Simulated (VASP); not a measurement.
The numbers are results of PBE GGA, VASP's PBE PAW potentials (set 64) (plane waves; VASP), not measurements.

The input files of a VASP run:

File KPOINTS:
```
K-points
0
Gamma
  6 6 4
```

INCAR:
```
ALGO  =  Normal
EDIFF  =  1E-6
ENCUT  =  400
GGA  =  PE
ISIF  =  2
ISMEAR  =  0
ISYM  =  1
LASPH  =  .TRUE.
LCHARG  =  .FALSE.
LMAXMIX  =  4
LREAL  =  .FALSE.
LWAVE  =  .FALSE.
NELM  =  100
PREC  =  Accurate
SIGMA  =  0.05
SYSTEM  =  SnS2
```

### POSCAR
```
SnS2
1
    1.8615000000    -3.2242130000     0.0000000000
    1.8615000000     3.2242130000     0.0000000000
    0.0000000000     0.0000000000     6.0180000000
Sn S
1 2
Direct
  0.0000000000   0.0000000000   0.0000000000
  0.3333330000   0.6666670000   0.2500000000
  0.6666670000   0.3333330000   0.7500000000
```

POTCAR, in this order: Sn_d S (PBE.64 set). Program: vasp_std.

Unless said otherwise, spin-orbit coupling is left out, though it shifts the bands of the heavy elements here.

### Question
What does the run give for the energy per atom (σ→0), pressure, band gap (on the k-mesh)?

### Answer

The energy per atom (σ→0) is -4.391 eV/atom and the band gap (on the k-mesh) comes out as 1.35 eV. The pressure is -1.33 GPa.

OSZICAR:
```
...
DAV:   8    -0.131728991882E+02   -0.33989E-03   -0.23218E-02  1077   0.153E+00    0.605E-01
DAV:   9    -0.131733970758E+02   -0.49789E-03   -0.24866E-03  1036   0.405E-01    0.138E-01
DAV:  10    -0.131734058907E+02   -0.88150E-05   -0.30842E-04  1171   0.134E-01    0.714E-02
DAV:  11    -0.131734675843E+02   -0.61694E-04   -0.94068E-05   933   0.633E-02    0.282E-02
DAV:  12    -0.131734662749E+02    0.13094E-05   -0.37528E-06  1024   0.148E-02    0.169E-02
DAV:  13    -0.131734683916E+02   -0.21167E-05   -0.45694E-06   907   0.162E-02    0.603E-03
DAV:  14    -0.131734683607E+02    0.30837E-07   -0.13831E-07   542   0.277E-03
   1 F= -.13173468E+02 E0= -.13173468E+02  d E =-.406845E-18
```

The compound is SnS2 in the 1T layered structure. The cell was not relaxed at this level. The run is one of a series of settings (ISYM = 1 against the base run), some of them coarse on purpose.
